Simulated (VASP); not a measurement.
# SmF2 (R-3m) in VASP: single point with PBEsol+U

Aim: the single point of SmF2 with PBEsol+U.

All numbers are computed with VASP 6.6.1; they aren't measurements. Logs are shortened: lines on timing, memory, paths and dates and some standing lists are left out, and cuts for length are marked.

## 1. Starting point

It takes space group R-3m (No. 166, trigonal). The conventional cell has a = 3.673 Å, b = 3.673 Å, c = 16.658 Å, α = 90.00°, β = 90.00°, γ = 120.00°. Sm (site symmetry -3m) has 6 F at 2.52 Å as nearest neighbours. F (site symmetry 3m) is surrounded by 3 Sm at 2.52 Å.

The cell was built by a generator and needn't be a form met in nature.

## 2. Single point, PBEsol+U, collinear spin, antiferromagnetic start

File INCAR:

```
PREC = Accurate
ENCUT = 520
EDIFF = 1E-6
ISMEAR = 0
SIGMA = 0.05
LREAL = F
LASPH = T
NELM = 150
ALGO = Normal
ISIF = 2
LWAVE = F
LCHARG = F
ISPIN = 2
MAGMOM = 5 -5 0 0 0 0
LORBIT = 11
LMAXMIX = 6
LDAU = T
LDAUTYPE = 2
LDAUL = 3 -1
LDAUU = 6 0
LDAUJ = 0 0
LDAUPRINT = 1
GGA = PS
NBANDS = 43
```

File KPOINTS:

```
regular mesh
0
Gamma
  6 6 3
```

File POSCAR:

```
SmF2
1.0
    1.8365894700      1.0603554300      5.5527016800
   -1.8365894700      1.0603554300      5.5527016800
    0.0000000000     -4.2414217000     11.1054033600
Sm F
2 4
Direct
    0.0000000000      0.0000000000      0.0000000000
    0.0000000000      0.0000000000      0.5000000000
    0.2520000000      0.2520000000      0.1260000000
    0.2520000000      0.2520000000      0.6260000000
    0.7480000000      0.7480000000      0.3740000000
    0.7480000000      0.7480000000      0.8740000000
```

Potentials or basis: VASP PAW PBE potentials, release 64 (Sm, F).

Run with:

```console
> cat potpaw_PBE.64/Sm/POTCAR potpaw_PBE.64/F/POTCAR > POTCAR
> mpirun -np 1 vasp_std > vasp.out
```

OUTCAR:

```text
PREC = Accurate
   ENCUT = 520
   EDIFF = 1E-6
   ISMEAR = 0
   LREAL = F
   LASPH = T
   NELM = 150
   ISIF = 2
   ISPIN = 2
   LORBIT = 11
   GGA = PS

 ion  position               nearest neighbor table
   1  0.000  0.000  0.000-   6 2.52   6 2.52   3 2.52   3 2.52   4 2.52   5 2.52
   2  0.000  0.000  0.500-   5 2.52   5 2.52   4 2.52   4 2.52   3 2.52   6 2.52
   3  0.252  0.252  0.126-   1 2.52   1 2.52   2 2.52
   4  0.252  0.252  0.626-   2 2.52   2 2.52   1 2.52
   5  0.748  0.748  0.374-   2 2.52   2 2.52   1 2.52
   6  0.748  0.748  0.874-   1 2.52   1 2.52   2 2.52

  LATTYP: Found a base centered monoclinic cell.
 ALAT       =    11.3060779380
 B/A-ratio  =     0.3248853369
 C/A-ratio  =     0.5627179111
 COS(beta)  =    -0.1875726376

  Lattice vectors:

 A1 = (   1.8365894700,   1.0603554300,   5.5527016800)
 A2 = (  -1.8365894700,   1.0603554300,   5.5527016800)
 A3 = (   0.0000000000,  -6.3621325600,  -0.0000000000)

Analysis of symmetry for initial positions (statically):
=====================================================================
 Subroutine PRICEL returns following result:

  LATTYP: Found a trigonal (rhomboedric) cell.
 ALAT       =     5.9438969091
 COS(alpha) =     0.8090535274
[... 12 lines left out ...]
 Subroutine GETGRP returns: Found  4 space group operations
 (whereof  4 operations were pure point group operations)
 out of a pool of  4 trial point group operations.

The static configuration has the point symmetry C_2h.

Analysis of symmetry for dynamics (positions and initial velocities):
=====================================================================
 Subroutine PRICEL returns following result:

  LATTYP: Found a trigonal (rhomboedric) cell.
 ALAT       =     5.9438969091
 COS(alpha) =     0.8090535274
[... 12 lines left out ...]
 Subroutine GETGRP returns: Found  4 space group operations
 (whereof  4 operations were pure point group operations)
 out of a pool of  4 trial point group operations.

The dynamic configuration has the point symmetry C_2h.

Analysis of structural, dynamic, and magnetic symmetry:
=====================================================================
 Subroutine PRICEL returns following result:

  LATTYP: Found a trigonal (rhomboedric) cell.
 ALAT       =     5.9438969091
 COS(alpha) =     0.8090535274
[... 12 lines left out ...]
 Subroutine GETGRP returns: Found  4 space group operations
 (whereof  4 operations were pure point group operations)
 out of a pool of  4 trial point group operations.

The overall configuration has the point symmetry C_2h.

 Subroutine INISYM returns: Found  4 space group operations
 (whereof  4 operations are pure point group operations),
 and found     2 'primitive' translations

----------------------------------------------------------------------------------------

                                     Primitive cell
[... 208 lines left out ...]
 -0.0000  0.0009 -0.0000  0.0000  0.0013 -0.0000  0.0000
  0.0000 -0.0000  0.0009  0.0001 -0.0000  0.0036 -0.0000
  0.0000  0.0000 -0.0000  0.0000  0.0000 -0.0000  0.0014

spin component  2

  0.5702  0.0000 -0.0110  0.4734  0.0000 -0.0038 -0.0000
  0.0000  0.9779 -0.0000 -0.0000 -0.0018 -0.0000  0.0004
 -0.0110 -0.0000  0.9768  0.0132  0.0000 -0.0013  0.0000
  0.4734 -0.0000  0.0132  0.4037 -0.0000  0.0050  0.0000
  0.0000 -0.0018  0.0000 -0.0000  0.9765 -0.0000  0.0004
 -0.0038 -0.0000 -0.0013  0.0050 -0.0000  0.9785 -0.0000
 -0.0000  0.0004  0.0000  0.0000  0.0004 -0.0000  0.9734

 occupancies and eigenvectors

  o =  0.0004  v =  0.6119  0.0000  0.0233  0.7902 -0.0000 -0.0264 -0.0000  0.0000  0.0000  0.0000  0.0000  0.0000  0.0000  0.0000      0.0000  0.0000  0.0000  0.0000  0.0000  0.0000  0.0000  0.0000  0.0000  0.0000  0.0000  0.0000  0.0000  0.0000
  o =  0.0010  v =  0.0000 -0.3099 -0.0000  0.0000  0.9462  0.0000 -0.0936  0.0000  0.0000  0.0000  0.0000  0.0000  0.0000  0.0000      0.0000  0.0000  0.0000  0.0000  0.0000  0.0000  0.0000  0.0000  0.0000  0.0000  0.0000  0.0000  0.0000  0.0000
  o =  0.0011  v = -0.0088 -0.0000  0.9475 -0.0317  0.0000 -0.3181 -0.0000  0.0000  0.0000  0.0000  0.0000  0.0000  0.0000  0.0000      0.0000  0.0000  0.0000  0.0000  0.0000  0.0000  0.0000  0.0000  0.0000  0.0000  0.0000  0.0000  0.0000  0.0000
  o =  0.0014  v = -0.0000  0.0441  0.0000 -0.0000 -0.0840 -0.0000 -0.9955  0.0000  0.0000  0.0000  0.0000  0.0000  0.0000  0.0000      0.0000  0.0000  0.0000  0.0000  0.0000  0.0000  0.0000  0.0000  0.0000  0.0000  0.0000  0.0000  0.0000  0.0000
  o =  0.0039  v =  0.0000 -0.9498 -0.0000  0.0000 -0.3126 -0.0000 -0.0157  0.0000  0.0000  0.0000  0.0000  0.0000  0.0000  0.0000      0.0000  0.0000  0.0000  0.0000  0.0000  0.0000  0.0000  0.0000  0.0000  0.0000  0.0000  0.0000  0.0000  0.0000
  o =  0.0039  v = -0.0562  0.0000 -0.3175  0.0213  0.0000 -0.9464  0.0000  0.0000  0.0000  0.0000  0.0000  0.0000  0.0000  0.0000      0.0000  0.0000  0.0000  0.0000  0.0000  0.0000  0.0000  0.0000  0.0000  0.0000  0.0000  0.0000  0.0000  0.0000
  o =  0.0050  v = -0.7889 -0.0000  0.0301  0.6117 -0.0000  0.0505 -0.0000  0.0000  0.0000  0.0000  0.0000  0.0000  0.0000  0.0000      0.0000  0.0000  0.0000  0.0000  0.0000  0.0000  0.0000  0.0000  0.0000  0.0000  0.0000  0.0000  0.0000  0.0000
  o =  0.0059  v =  0.0000  0.0000  0.0000  0.0000  0.0000  0.0000  0.0000  0.6428 -0.0000  0.0177 -0.7658 -0.0000  0.0065  0.0000      0.0000  0.0000  0.0000  0.0000  0.0000  0.0000  0.0000  0.0000  0.0000  0.0000  0.0000  0.0000  0.0000  0.0000
  o =  0.9676  v =  0.0000  0.0000  0.0000  0.0000  0.0000  0.0000  0.0000  0.7658  0.0000 -0.0085  0.6424  0.0000 -0.0276 -0.0000      0.0000  0.0000  0.0000  0.0000  0.0000  0.0000  0.0000  0.0000  0.0000  0.0000  0.0000  0.0000  0.0000  0.0000
  o =  0.9733  v =  0.0000  0.0000  0.0000  0.0000  0.0000  0.0000  0.0000  0.0000 -0.1719  0.0000  0.0000 -0.2145  0.0000  0.9615      0.0000  0.0000  0.0000  0.0000  0.0000  0.0000  0.0000  0.0000  0.0000  0.0000  0.0000  0.0000  0.0000  0.0000
  o =  0.9754  v =  0.0000  0.0000  0.0000  0.0000  0.0000  0.0000  0.0000 -0.0000  0.5398 -0.0000 -0.0000  0.7959 -0.0000  0.2741      0.0000  0.0000  0.0000  0.0000  0.0000  0.0000  0.0000  0.0000  0.0000  0.0000  0.0000  0.0000  0.0000  0.0000
  o =  0.9764  v =  0.0000  0.0000  0.0000  0.0000  0.0000  0.0000  0.0000  0.0042  0.0000  0.8685  0.0277  0.0000  0.4948  0.0000      0.0000  0.0000  0.0000  0.0000  0.0000  0.0000  0.0000  0.0000  0.0000  0.0000  0.0000  0.0000  0.0000  0.0000
  o =  0.9792  v =  0.0000  0.0000  0.0000  0.0000  0.0000  0.0000  0.0000 -0.0000 -0.8240  0.0000 -0.0000  0.5662 -0.0000 -0.0210      0.0000  0.0000  0.0000  0.0000  0.0000  0.0000  0.0000  0.0000  0.0000  0.0000  0.0000  0.0000  0.0000  0.0000
  o =  0.9792  v =  0.0000  0.0000  0.0000  0.0000  0.0000  0.0000  0.0000 -0.0172  0.0000  0.4953 -0.0103 -0.0000 -0.8685  0.0000      0.0000  0.0000  0.0000  0.0000  0.0000  0.0000  0.0000  0.0000  0.0000  0.0000  0.0000  0.0000  0.0000  0.0000

 number of electron      60.0000015 magnetization      -0.0000000

 Free energy of the ion-electron system (eV)
  ---------------------------------------------------
  ext. energy  EPLUGINS =         0.00000000
  ---------------------------------------------------
  free energy    TOTEN  =       -45.90008929 eV

  energy without entropy =      -45.90008929  energy(sigma->0) =      -45.90008929

 E-fermi :   0.9684     XC(G=0):  -8.2819

 val. band max:        0.6457438389   @ k =   0.0000   0.0000   0.0000
 cond. band min:       2.3845211772   @ k =   0.0000   0.0000   0.0000
 fundamental gap:      1.7387773383
 Fermi energy:         0.9683592719

 spin component 1

 k-point     1 :       0.0000    0.0000    0.0000
  band No.  band energies     occupation
      1     -37.6489      1.00000
      2     -34.9750      1.00000
      3     -22.8104      1.00000
      4     -22.7202      1.00000
      5     -22.5802      1.00000
      6     -22.5648      1.00000
[... 2153 lines left out ...]
     41       7.6966      0.00000
     42       8.3723      0.00000

 [... further k-points ...]

 [bands above 42 left out]

------------------------ aborting loop because EDIFF is reached ----------------------------------------

  FORCE on cell =-STRESS in cart. coord.  units (eV):
  Direction    XX          YY          ZZ          XY          YZ          ZX
  --------------------------------------------------------------------------------------
  -------------------------------------------------------------------------------------
  Total       -0.2399786     -0.1381091     -8.2395546      0.0000000      0.0108745      0.0000000
  in kB       -2.9630159     -1.7052327   -101.7337797      0.0000000      0.1342680      0.0000000
  external PRESSURE =     -35.4673428 kB  Pullay stress =       0.0000000 kB

 VOLUME and BASIS-vectors are now :
 -----------------------------------------------------------------------------
  energy-cutoff  :      520.00
  volume of cell :      129.76
      direct lattice vectors                 reciprocal lattice vectors
     1.836589470  1.060355430  5.552701680     0.272243748  0.157180001  0.060030838
    -1.836589470  1.060355430  5.552701680    -0.272243748  0.157180001  0.060030838
     0.000000000 -4.241421700 11.105403360     0.000000000 -0.157180001  0.030015419

 POSITION                                       TOTAL-FORCE (eV/Angst)
 -----------------------------------------------------------------------------------
      0.00000      0.00000      0.00000         0.000000     -0.000000      0.000000
      0.00000     -2.12071      5.55270         0.000000     -0.000000      0.000000
      0.00000      0.00000      4.19784         0.000000     -0.001806      1.377549
      0.00000     -2.12071      9.75054         0.000000     -0.001806      1.377549
      0.00000      0.00000     12.46026         0.000000      0.001806     -1.377549
      0.00000     -2.12071     18.01296         0.000000      0.001806     -1.377549
 -----------------------------------------------------------------------------------
    total drift:                                0.000000     -0.000000     -0.000000

  FREE ENERGIE OF THE ION-ELECTRON SYSTEM (eV)
  ---------------------------------------------------
  free  energy   TOTEN  =       -45.9000892921 eV

  energy  without entropy=      -45.9000892921  energy(sigma->0) =      -45.90008929

 total charge

# of ion       s       p       d       f       tot
--------------------------------------------------
    1        2.012   5.695   0.201   5.865  13.773
    2        2.012   5.695   0.201   5.865  13.773
    3        1.733   4.323   0.000   0.000   6.056
    4        1.733   4.323   0.000   0.000   6.056
    5        1.733   4.323   0.000   0.000   6.056
    6        1.733   4.323   0.000   0.000   6.056
--------------------------------------------------
tot         10.957  28.680   0.402  11.731  51.769

 magnetization (x)

# of ion       s       p       d       f       tot
--------------------------------------------------
    1       -0.019  -0.092   0.020   5.833   5.742
    2        0.019   0.092  -0.020  -5.833  -5.742
    3       -0.000  -0.008   0.000   0.000  -0.008
    4        0.000   0.008   0.000   0.000   0.008
    5        0.000   0.008   0.000   0.000   0.008
    6       -0.000  -0.008   0.000   0.000  -0.008
--------------------------------------------------
tot          0.000   0.000   0.000   0.000   0.000
```

Wall time 67 min (1 thread of Intel Xeon Platinum 8375C at 2.90GHz (Ice Lake), shared host); peak memory 0.83 GiB.

What came out:

```
Free energy                                           : -45.9001 eV
Pressure                                              : -3.5 GPa
Largest force                                         : 1.378 eV/Å
Band gap on the k mesh                                : 1.74 eV
Net moment                                            : 0.00 μB per cell
Site moments                                          : Sm +5.74, -5.74; F -0.01, +0.01 μB
Valence electrons inside the program's atomic spheres : Sm 13.77; F 6.06
```

Forces in eV/Å, atoms in the order of the input:
```
Sm   0.000  0.000  0.000
Sm   0.000  0.000  0.000
F    0.000 -0.002  1.378
F    0.000 -0.002  1.378
F    0.000  0.002 -1.378
F    0.000  0.002 -1.378
```

Eigenvalues of the final occupation matrices:
```
    site  spin  trace                         eigenvalues
site 1 f     1   5.86  0.01 0.97 0.97 0.98 0.98 0.98 0.98
site 1 f     2   0.02  0.00 0.00 0.00 0.00 0.00 0.00 0.01
site 2 f     1   0.02  0.00 0.00 0.00 0.00 0.00 0.00 0.01
site 2 f     2   5.86  0.01 0.97 0.97 0.98 0.98 0.98 0.98
```

Caveat: the magnetic or orbital state may not be the lowest; the PAW data sets were made with another functional, which shifts forces and pressure a little; spin-orbit coupling is left out, which moves the levels of the heavy elements; an odd mesh through Γ misses points on the zone boundary, where band edges often lie.
